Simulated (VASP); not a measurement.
A convergence study with VASP on Li₂Se (space group P1): one setting is varied, all else stays as given below, so the limit is that of these other settings. The cell's lengths are 1 % over those of the tabulated start and all three atoms are moved off their ideal sites, so it is off equilibrium.

```
Li2Se
1.0
    0.00000     3.03000     3.03000
    3.03000     0.00000     3.03000
    3.03000     3.03000     0.00000
Li Se
2 1
Direct
  0.25489   0.25246   0.24099
  0.74785   0.73969   0.75816
  0.98726   0.01785   0.01085
```

These are PBE GGA, VASP's PBE PAW potentials (set 64) (plane waves; VASP) values and carry that method's errors. The tightest run used: 1000 eV cut-off, 7×7×7 Γ-centred mesh, Gaussian smearing of 0.050 eV, potentials Li_sv Se.

Gaps are read on the run's mesh, which can miss a band edge.

Question: The settings run are ENCUT = 250; ENCUT = 300; ENCUT = 350; ENCUT = 400; ENCUT = 450; ENCUT = 500; ENCUT = 550; ENCUT = 600; ENCUT = 650; ENCUT = 700; ENCUT = 750; ENCUT = 800; ENCUT = 850; ENCUT = 1000. From which on does the energy per atom stay within 0.002 eV/atom of the tightest run?

Answer: From ENCUT = 500 on: it is off by 0.0011 there and by no more than 0.002 in any finer run, while ENCUT = 450 is off by 0.0042.
| setting | E (eV/atom) | pressure (GPa) | largest force (eV/Å) | gap on the mesh (eV) | plane waves | difference judged (eV/atom) |
|---|---|---|---|---|---|---|
| ENCUT = 250 | -4.8081 | -4.40 | 0.465 | 2.926 | 531 | 1.1056 |
| ENCUT = 300 | -4.0579 | -4.78 | 0.408 | 2.971 | 668 | 0.3554 |
| ENCUT = 350 | -3.7908 | -4.03 | 0.357 | 3.018 | 869 | 0.0883 |
| ENCUT = 400 | -3.7227 | -2.44 | 0.326 | 3.047 | 1019 | 0.0202 |
| ENCUT = 450 | -3.7067 | -1.25 | 0.318 | 3.059 | 1243 | 0.0042 |
| ENCUT = 500 | -3.7036 | -0.76 | 0.316 | 3.062 | 1425 | 0.0011 |
| ENCUT = 550 | -3.7032 | -0.70 | 0.316 | 3.062 | 1647 | 0.0007 |
| ENCUT = 600 | -3.7031 | -0.75 | 0.316 | 3.063 | 1875 | 0.0006 |
| ENCUT = 650 | -3.7029 | -0.79 | 0.316 | 3.063 | 2106 | 0.0004 |
| ENCUT = 700 | -3.7028 | -0.79 | 0.315 | 3.063 | 2355 | 0.0003 |
| ENCUT = 750 | -3.7026 | -0.76 | 0.315 | 3.064 | 2637 | 0.0001 |
| ENCUT = 800 | -3.7025 | -0.73 | 0.314 | 3.064 | 2872 | 0.0000 |
| ENCUT = 850 | -3.7025 | -0.70 | 0.314 | 3.064 | 3144 | 0.0000 |
| ENCUT = 1000 | -3.7025 | -0.70 | 0.314 | 3.064 | 4015 | 0.0000 |

Left out are rungs that failed or repeat a setting and relaxations that didn't move; long series are thinned to 24 rows.

The structure was generated: Li2Se was put into an ordered model structure, which need not be its known phase. The cell was not relaxed at this level, it is distorted from the ideal structure.
